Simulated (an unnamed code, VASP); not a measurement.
**Hf2NF2 in VASP and in the unnamed code**

```
Hf N F
1.0
     3.08393    0.00000    0.00000
    -1.54196    2.67076    0.00000
     0.00000    0.00000   34.00000
Hf N F
2 1 2
Direct
  0.33333 0.66667 0.53984
  0.66667 0.33333 0.46016
  0.00000 0.00000 0.50000
  0.00000 0.00000 0.58166
  0.00000 0.00000 0.41834
```

The cell was built by a generator and needn't be a form met in nature.

Alike in both runs: functional PBE; dispersion D3(BJ); k mesh 9 × 9 × 1; occupations gaussian, width 0.1 eV; no spin polarisation.

The unnamed code relaxed the structure, and its values are those at the end. VASP's run is a single point on that final structure, the one shown.

|  | VASP | unnamed code |
| --- | --- | --- |
| version | VASP 6.6.1 | unnamed code |
| potentials or method | VASP PAW PBE potentials, release 64 (Hf_pv, N, F) | scalar-relativistic, plane waves, PAW |
| plane-wave cutoff (eV) | 520 | 420 |
| valence electrons in the cell | 39 | 71 |

VASP gave:

```
gap on the k mesh at the Fermi level (eV)  : none
rms of the force components (eV/Å)         : 0.057
work function, face that differs most (eV) : 4.02
```

Question: What did the unnamed code give for the same quantities?

Answer: gap on the k mesh at the Fermi level (eV): none; rms of the force components (eV/Å): 0.003; work function, face that differs most (eV): 3.98.

A gap of «none» marks a metal or a gap that the smearing closes. The two sets of potentials don't hold the same shells in valence.

Caveats: an odd number of electrons without spin polarisation forces a metal; a magnetic or distorted state may lie lower. The runs have no spin-orbit coupling, so splittings on Hf are missing.
